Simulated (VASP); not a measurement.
Level of theory: vdW-DF-cx, VASP's PBE PAW potentials (set 64) (plane waves; VASP 6.6.1).

The input files of a VASP run:

KPOINTS:
```
Automatic mesh
0
Gamma
10 10 6
0 0 0
```

**INCAR**
```
SYSTEM = MnAs
PREC = Accurate
ENCUT = 520
EDIFF = 1E-7
NELM = 100
ALGO = Normal
LREAL = .FALSE.
LASPH = .TRUE.
ISMEAR = 1
SIGMA = 0.1
GGA = CX
LUSE_VDW = .TRUE.
AGGAC = 0.0
LMAXMIX = 4
ISPIN = 2
MAGMOM = 2.5 2.5 -0.1 -0.1
LORBIT = 10
LWAVE = .FALSE.
LCHARG = .FALSE.
ISIF = 4
IBRION = 2
NSW = 30
EDIFFG = -0.01
```

File POSCAR:
```
MnAs
1.0
  1.7983101352  -3.1147640706   0.0000000000
  1.7983101352   3.1147640706   0.0000000000
  0.0000000000   0.0000000000   5.3368073754
Mn As
2 2
Cart
  0.0000000000   0.0000000000   2.6684036877
  0.0000000000   0.0000000000   0.0000000000
  1.7983101352   1.0382567667   1.3342018439
  1.7983101352  -1.0382567667   4.0026055316
```

POTCAR, in this order: Mn_pv As (PBE.64 set). Program: vasp_std.

Task: Estimate the energy per atom (σ→0), cell moment, band gap (on the k-mesh).

Result: 
energy per atom (σ→0): -4.917 eV/atom
cell moment: 4.94 μB
band gap (on the k-mesh): none (metal, semimetal or under 0.01 eV)

OSZICAR:
```
...
DAV:   2    -0.196674221344E+02    0.12424E-02   -0.25266E-03  6176   0.536E-01    0.169E-01
DAV:   3    -0.196672075039E+02    0.21463E-03   -0.13609E-03  5840   0.419E-01    0.135E-01
DAV:   4    -0.196670435913E+02    0.16391E-03   -0.48216E-04  5968   0.235E-01    0.342E-02
DAV:   5    -0.196670448252E+02   -0.12338E-05   -0.25239E-05  5456   0.396E-02    0.145E-02
DAV:   6    -0.196670432896E+02    0.15355E-05   -0.25862E-06  6320   0.163E-02    0.609E-03
DAV:   7    -0.196670428238E+02    0.46580E-06   -0.60603E-07  4832   0.782E-03    0.280E-03
DAV:   8    -0.196670428179E+02    0.58608E-08   -0.62703E-08  2688   0.300E-03
   3 F= -.19667043E+02 E0= -.19667458E+02  d E =-.428237E-03  mag=     4.9369
```

The compound is MnAs in the NiAs type structure. This run relaxes it. Symmetry was kept, so distortions that lower it aren't found.
